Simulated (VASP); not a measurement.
# TiAl24 in VASP: relaxation of the atoms with PBE+D3(BJ)

Aim: the relaxation of the atoms of TiAl24 with PBE+D3(BJ).

All numbers are computed with VASP 6.6.1; they aren't measurements. Logs are shortened: lines on timing, memory, paths and dates and some standing lists are left out, and cuts for length are marked.

**1. The cell of the first run**

The cell holds a slab with vacuum, 25 atoms: a = 5.728 Å, b = 8.591 Å, c = 18.015 Å, α = 90.00°, β = 90.00°, γ = 60.00°.

**2. Relaxation of the atoms, PBE+D3(BJ)**

The input, INCAR:

```
SYSTEM = TiAl24
  PREC = Accurate
  ENCUT = 520
  EDIFF = 1E-6
  ISMEAR = -1
  SIGMA = 0.05
  LREAL = Auto
  LASPH = .TRUE.
  NELM = 80
  ALGO = Normal
  ISIF = 2
  LWAVE = .FALSE.
  LCHARG = .FALSE.
  GGA = PE
  IVDW = 12
  IBRION = 2
  NSW = 45
  EDIFFG = -0.08
```

The input, KPOINTS:

```
regular mesh
0
G
  2 2 1
  0 0 0
```

The input, POSCAR:

```
TiAl24
1.0
    5.7275650000      0.0000000000      0.0000000000
    4.2956740000      7.4403250000      0.0000000000
    0.0000000000      0.0000000000     18.0148060000
Al Ti
24 1
Selective dynamics
Direct
    0.0000000000      0.0000000000      0.0555099000  F F F
    0.5000000000      0.0000000000      0.0555099000  F F F
    0.0000000000      0.3333333000      0.0555099000  F F F
    0.5000000000      0.3333333000      0.0555099000  F F F
    0.0000000000      0.6666667000      0.0555099000  F F F
    0.5000000000      0.6666667000      0.0555099000  F F F
    0.1666667000      0.1111111000      0.1853069000  T T T
    0.6666667000      0.1111111000      0.1853069000  T T T
    0.1666667000      0.4444444000      0.1853069000  T T T
    0.6666667000      0.4444444000      0.1853069000  T T T
    0.1666667000      0.7777778000      0.1853069000  T T T
    0.6666667000      0.7777778000      0.1853069000  T T T
   -0.1666667000      0.2222222000      0.3151040000  T T T
    0.3333333000      0.2222222000      0.3151040000  T T T
   -0.1666667000      0.5555556000      0.3151040000  T T T
    0.3333333000      0.5555556000      0.3151040000  T T T
   -0.1666667000      0.8888889000      0.3151040000  T T T
    0.3333333000      0.8888889000      0.3151040000  T T T
    0.0000000000      0.0000000000      0.4449010000  T T T
    0.5000000000      0.0000000000      0.4449010000  T T T
    0.0000000000      0.3333333000      0.4449010000  T T T
    0.5000000000      0.3333333000      0.4449010000  T T T
    0.0000000000      0.6666667000      0.4449010000  T T T
    0.5000000000      0.6666667000      0.4449010000  T T T
    0.2597367000      0.8253873000      0.5858962000  T T T
```

Potentials or basis: VASP PAW PBE potentials, release 64 (Al, Ti_sv).

On the command line:

```sh
$ cat potpaw_PBE.64/Al/POTCAR potpaw_PBE.64/Ti_sv/POTCAR > POTCAR
$ mpirun -np 2 vasp_std > vasp.out
```

OUTCAR:

```text
SYSTEM = TiAl24
   PREC = Accurate
   ENCUT = 520
   EDIFF = 1E-6
   ISMEAR = -1
   LREAL = Auto
   LASPH = .TRUE.
   NELM = 80
   ISIF = 2
   GGA = PE
   IVDW = 12
   IBRION = 2
   NSW = 45
   EDIFFG = -0.08
 IVDW          = 12

 ion  position               nearest neighbor table
   1  0.000  0.000  0.056-  11 2.86   8 2.86   7 2.86   5 2.86   3 2.86   6 2.86   4 2.86   2 2.86
                             2 2.86
   2  0.500  0.000  0.056-  12 2.86   7 2.86   8 2.86   6 2.86   4 2.86   5 2.86   3 2.86   1 2.86
                             1 2.86
   3  0.000  0.333  0.056-   7 2.86  10 2.86   9 2.86   1 2.86   2 2.86   4 2.86   4 2.86   6 2.86
                             5 2.86
   4  0.500  0.333  0.056-   8 2.86   9 2.86  10 2.86   2 2.86   1 2.86   3 2.86   3 2.86   5 2.86
                             6 2.86
   5  0.000  0.667  0.056-  12 2.86  11 2.86   9 2.86   1 2.86   2 2.86   6 2.86   6 2.86   4 2.86
                             3 2.86
   6  0.500  0.667  0.056-  11 2.86  12 2.86  10 2.86   2 2.86   1 2.86   5 2.86   5 2.86   3 2.86
                             4 2.86
   7  0.167  0.111  0.185-   3 2.86   2 2.86   1 2.86   9 2.86  11 2.86  12 2.86  10 2.86   8 2.86
                             8 2.86  14 2.86  18 2.86  13 2.86
   8  0.667  0.111  0.185-   4 2.86   1 2.86   2 2.86  10 2.86  12 2.86  11 2.86   9 2.86   7 2.86
                             7 2.86  13 2.86  17 2.86  14 2.86
   9  0.167  0.444  0.185-   4 2.86   3 2.86   5 2.86   7 2.86   8 2.86  10 2.86  10 2.86  12 2.86
[... 16 lines left out ...]
                            18 2.86  12 2.86   8 2.86  11 2.86
  18  0.333  0.889  0.315-  24 2.86  19 2.86  20 2.86  16 2.86  14 2.86  15 2.86  13 2.86  17 2.86
                            17 2.86  11 2.86   7 2.86  12 2.86
  19  0.000  0.000  0.445-  13 2.86  18 2.86  17 2.86  21 2.86  23 2.86  24 2.86  22 2.86  20 2.86
                            20 2.86  25 2.95
  20  0.500  0.000  0.445-  14 2.86  17 2.86  18 2.86  22 2.86  24 2.86  23 2.86  21 2.86  19 2.86
                            19 2.86
  21  0.000  0.333  0.445-  14 2.86  13 2.86  15 2.86  19 2.86  20 2.86  22 2.86  22 2.86  24 2.86
                            23 2.86
  22  0.500  0.333  0.445-  13 2.86  14 2.86  16 2.86  20 2.86  19 2.86  21 2.86  21 2.86  23 2.86
                            24 2.86
  23  0.000  0.667  0.445-  17 2.86  16 2.86  15 2.86  19 2.86  20 2.86  24 2.86  24 2.86  22 2.86
                            21 2.86
  24  0.500  0.667  0.445-  18 2.86  15 2.86  16 2.86  20 2.86  19 2.86  23 2.86  23 2.86  21 2.86
                            22 2.86  25 2.89
  25  0.260  0.825  0.586-  24 2.89  19 2.95

  LATTYP: Found a simple monoclinic cell.
 ALAT       =     5.7275650000
 B/A-ratio  =     3.1452818082
 C/A-ratio  =     1.3228756151
 COS(beta)  =    -0.1889822093

  Lattice vectors:

 A1 = (   5.7275650000,   0.0000000000,   0.0000000000)
 A2 = (   0.0000000000,   0.0000000000, -18.0148060000)
 A3 = (  -1.4318910000,   7.4403250000,   0.0000000000)

Analysis of symmetry for initial positions (statically):
=====================================================================
 Subroutine PRICEL returns:
 Original cell was already a primitive cell.

 Routine SETGRP: Setting up the symmetry group for a
 simple monoclinic supercell.

 Subroutine GETGRP returns: Found  1 space group operations
 (whereof  1 operations were pure point group operations)
 out of a pool of  4 trial point group operations.

The static configuration has the point symmetry C_1 .

Analysis of symmetry for dynamics (positions and initial velocities):
=====================================================================
 Subroutine PRICEL returns:
 Original cell was already a primitive cell.

 Routine SETGRP: Setting up the symmetry group for a
 simple monoclinic supercell.

 Subroutine GETGRP returns: Found  1 space group operations
 (whereof  1 operations were pure point group operations)
 out of a pool of  4 trial point group operations.

The dynamic configuration has the point symmetry C_1 .

Analysis of constrained symmetry for selective dynamics:
=====================================================================
 Subroutine PRICEL returns:
 Original cell was already a primitive cell.

 Routine SETGRP: Setting up the symmetry group for a
 simple monoclinic supercell.

 Subroutine GETGRP returns: Found  1 space group operations
 (whereof  1 operations were pure point group operations)
 out of a pool of  4 trial point group operations.

The constrained configuration has the point symmetry C_1 .

 Subroutine INISYM returns: Found  1 space group operations
 (whereof  1 operations are pure point group operations),
 and found     1 'primitive' translations

----------------------------------------------------------------------------------------

                                     Primitive cell

  volume of cell :     767.7000

  direct lattice vectors                    reciprocal lattice vectors
[... 59 lines left out ...]
                24          24
                25          25

----------------------------------------------------------------------------------------

 KPOINTS: regular mesh

Automatic generation of k-mesh.
 Grid dimensions read from file:
 generate k-points for:    2    2    1

 Generating k-lattice:

  Cartesian coordinates                     Fractional coordinates (reciprocal lattice)
     0.087297132 -0.050401027  0.000000000     0.500000000  0.000000000  0.000000000
     0.000000000  0.067201366  0.000000000     0.000000000  0.500000000  0.000000000
     0.000000000  0.000000000  0.055509896     0.000000000  0.000000000  1.000000000

  Length of vectors
     0.100802048  0.067201366  0.055509896

  Shift w.r.t. Gamma in fractional coordinates (k-lattice)
     0.000000000  0.000000000  0.000000000

 Subroutine IBZKPT returns following result:
 ===========================================

 Found      4 irreducible k-points:

 Following reciprocal coordinates:
            Coordinates               Weight
  0.000000  0.000000  0.000000      1.000000
  0.500000  0.000000  0.000000      1.000000
  0.000000  0.500000  0.000000      1.000000
  0.500000  0.500000  0.000000      1.000000
   k-points           NKPTS =      4   k-points in BZ     NKDIM =      4   number of bands    NBANDS=     56
   number of dos      NEDOS =    301   number of ions     NIONS =     25
   total plane-waves  NPLWV = 430080
   dimension x,y,z NGX =    48 NGY =   64 NGZ =  140
   dimension x,y,z NGXF=    96 NGYF=  128 NGZF=  280
   ions per type =              24   1
   NGX,Y,Z   is equivalent  to a cutoff of  13.93, 12.38, 12.92 a.u.
   NGXF,Y,Z  is equivalent  to a cutoff of  27.86, 24.77, 25.84 a.u.
 SYSTEM =  TiAl24
   PREC   = accura    normal or accurate (medium, high low for compatibility)
   ISTART =      0    job   : 0-new  1-cont  2-samecut
   ICHARG =      2    charge: 1-file 2-atom 10-const
   ISPIN  =      1    spin polarized calculation?
   LNONCOLLINEAR =      F non collinear calculations
   LSORBIT =      F    spin-orbit coupling
   LASPH  =      T    aspherical Exc in radial PAW
   ENCUT  =  520.0 eV  38.22 Ry    6.18 a.u.  10.65 15.97 33.50*2*pi/ulx,y,z
   NELM   =     80;   NELMIN=  2; NELMDL= -5     # of ELM steps
   EDIFF  = 0.1E-05   stopping-criterion for ELM
   LREAL  =      T    real-space projection
   EDIFFG = -.8E-01   stopping-criterion for IOM
   NSW    =     45    number of steps for IOM
   IBRION =      2    ionic relax: 0-MD 1-quasi-New 2-CG
   NFREE  =      1    steps in history (QN), initial steepest desc. (CG)
   ISIF   =      2    stress and relaxation
   ISYM   =      2    0-nonsym 1-usesym 2-fastsym
   POTIM  = 0.5000    time-step for ionic-motion
   TEBEG  =    0.0;   TEEND  =   0.0 temperature during run
   PSTRESS=    0.0 pullay stress
   NELECT =      84.0000    total number of electrons
   NUPDOWN=      -1.0000    fix difference up-down
   EMIN   =  10.00;   EMAX   =-10.00  energy-range for DOS
   EFERMI =   0.00;   METHOD = LEGACY
   ISMEAR =    -1;   SIGMA  =   0.05  broadening in eV -4-tet -1-fermi 0-gaus
   EFERMI_NEDOS =   21; number of points for ismear=-14 and -15
   IALGO  =     38    algorithm
   IMIX   =      4    mixing-type and parameters
     AMIX     =   0.40;   BMIX     =  1.00
     AMIX_MAG =   1.60;   BMIX_MAG =  1.00
  volume/ion in A,a.u.               =      30.71       207.23
  Fermi-wavevector in a.u.,A,eV,Ry     =   0.783016  1.479686  8.341928  0.613114
  Thomas-Fermi vector in A             =   1.886858
   LORBIT       =      0    0 simple, 1 ext, 2 COOP (PROOUT), +10 PAW based schemes
   GGA     = PE    functional components
   LHFCALC =     F    Hartree Fock is set to
   AEXX    =    0.0000 exact exchange contribution
   IVDW    =    12    specifies the selected vdW correction
   LEPSILON=     F    determine dielectric tensor
   LRPA    =     F    only Hartree local field effects (RPA)
 conjugate gradient relaxation of ions
 non-spin polarized calculation
  energy-cutoff  :      520.00
  volume of cell :      767.70
 maximum number of plane-waves:     20712
 NGX is ok and might be reduce to    48
   NGX = 21   NGY = 31   NGZ = 67

--------------------------------------- Ionic step        1  -------------------------------------------

 number of electron      84.0000002 magnetization

 Free energy of the ion-electron system (eV)
  ---------------------------------------------------
  ext. energy  EPLUGINS =         0.00000000
  ---------------------------------------------------
  free energy    TOTEN  =       -88.74194281 eV

  energy without entropy =      -88.56770700  energy(sigma->0) =      -88.65482490

------------------------ aborting loop because EDIFF is reached ----------------------------------------

 Edisp (eV)   -6.39136

 E8    (eV) :    -2.9391
[... 174 lines left out ...]
  FREE ENERGIE OF THE ION-ELECTRON SYSTEM (eV)
  ---------------------------------------------------
  free  energy   TOTEN  =       -95.9999154683 eV

  energy  without entropy=      -95.8451598375  energy(sigma->0) =      -95.92253765

[... ionic steps 4 to 17 ...]

--------------------------------------- Ionic step       18  -------------------------------------------

 number of electron      84.0000002 magnetization

------------------------ aborting loop because EDIFF is reached ----------------------------------------
[... 121 lines left out ...]
--------------------------------------- Ionic step       20  -------------------------------------------

 number of electron      83.9999999 magnetization

 Free energy of the ion-electron system (eV)
  ---------------------------------------------------
  ext. energy  EPLUGINS =         0.00000000
  ---------------------------------------------------
  free energy    TOTEN  =       -90.23758503 eV

  energy without entropy =      -90.09625200  energy(sigma->0) =      -90.16691851

 E-fermi :   2.7667     XC(G=0):  -6.5722

 val. band max:        2.7632300911   @ k =   0.0000   0.5000   0.0000
 cond. band min:       2.7948511683   @ k =   0.5000   0.5000   0.0000
 fundamental gap:      0.0316210772
 Fermi energy:         2.7666591628

 k-point     1 :       0.0000    0.0000    0.0000
  band No.  band energies     occupation
      1     -54.2341      2.00000
      2     -30.6059      2.00000
      3     -30.5503      2.00000
      4     -30.4799      2.00000
      5      -7.9955      2.00000
      6      -6.8956      2.00000
[... 217 lines left out ...]
     53       4.0637      0.00000
     54       4.3968      0.00000
 [bands above 54 left out]

------------------------ aborting loop because EDIFF is reached ----------------------------------------

 Edisp (eV)   -6.51226

 E8    (eV) :    -3.0002
[... 48 lines left out ...]
  FREE ENERGIE OF THE ION-ELECTRON SYSTEM (eV)
  ---------------------------------------------------
  free  energy   TOTEN  =       -96.7498472687 eV

  energy  without entropy=      -96.6085142349  energy(sigma->0) =      -96.67918075

 reached required accuracy - stopping structural energy minimisation
```

Wall time 24 min (2 MPI ranks of Intel Xeon Platinum 8559C (Emerald Rapids), shared host); peak memory 0.57 GiB.

Results:

```yaml
Free_energy: -96.7498 eV
Energy_gained_by_relaxing: 64.7 meV/atom
Ionic_steps: 20
Band_gap_on_the_k_mesh: zero (bands 42 and 43 overlap by 0.38 eV)
Dispersion_energy_per_atom: -0.260 eV
```

The path:
```csv
step,energy change (eV),largest force on free atoms (eV/Å),pressure (GPa)
1,0.0000,2.6698,-2.71
2,-0.4421,2.3431,-2.68
3,-0.8666,1.4493,-2.21
4,-0.8754,0.9548,-2.36
5,-0.8794,1.1046,-2.32
6,-1.0434,0.9278,-2.24
7,-1.3273,1.3775,-1.88
8,-1.4705,0.3608,-1.90
9,-1.4956,0.3947,-1.88
10,-1.5434,0.3246,-1.81
11,-1.5564,0.2929,-1.73
12,-1.5745,0.1224,-1.72
13,-1.5769,0.1245,-1.72
14,-1.5852,0.0976,-1.74
15,-1.5907,0.2217,-1.77
16,-1.5961,0.1296,-1.75
17,-1.5975,0.1844,-1.73
18,-1.6047,0.0810,-1.70
19,-1.6095,0.1270,-1.66
20,-1.6165,0.0780,-1.62
```

Final structure:
```xyz
25
Lattice="5.7276 0.0000 0.0000 4.2957 7.4403 0.0000 0.0000 0.0000 18.0148" Properties=species:S:1:pos:R:3 pbc="T T T"
Al    0.0000    0.0000    1.0000
Al    2.8638    0.0000    1.0000
Al    1.4319    2.4801    1.0000
Al    4.2957    2.4801    1.0000
Al    2.8638    4.9602    1.0000
Al    5.7276    4.9602    1.0000
Al    1.3978    0.8254    3.3748
Al    4.2802    0.8029    3.3871
Al    2.8927    3.2607    3.3601
Al    5.7052    3.2958    3.3669
Al    4.2780    5.7572    3.3765
Al    7.1461    5.7705    3.3594
Al    5.6737    1.6604    5.5955
Al    2.8227    1.6073    5.6336
Al    7.1749    4.0424    5.5747
Al    4.2512    4.1205    5.6318
Al    8.4728    6.5399    5.7290
Al    5.6464    6.6195    5.6664
Al    5.5353    0.1235    7.8630
Al    7.0058    7.3682    8.1863
Al    1.4853    2.4597    7.9380
Al    4.2320    2.4895    7.9539
Al    3.0987    4.9936    8.3306
Al    5.9175    4.8164    7.7932
Ti    5.1386    6.2239    9.7574
```

Levels at points of the mesh, in eV from the Fermi level:
| k point | band 41 | band 42 | band 43 | band 44 | band 45 | band 46 |
| --- | --- | --- | --- | --- | --- | --- |
| (0.00, 0.00, 0.00) | -0.37 | -0.26 | -0.06 | -0.01 | 0.32 | 0.35 |
| (0.50, 0.00, 0.00) | -0.22 | -0.03 | 0.19 | 0.47 | 0.65 | 0.73 |
| (0.00, 0.50, 0.00) | -0.38 | -0.23 | -0.13 | 0.00 | 0.05 | 0.13 |
| (0.50, 0.50, 0.00) | 0.12 | 0.24 | 0.29 | 0.36 | 0.48 | 0.58 |

Caveat: the k points lie up to 0.56 Å⁻¹ apart; there is no dipole correction, which matters where the two faces differ.

The gap in the log of VASP goes by the Fermi energy; the results here count the filled bands.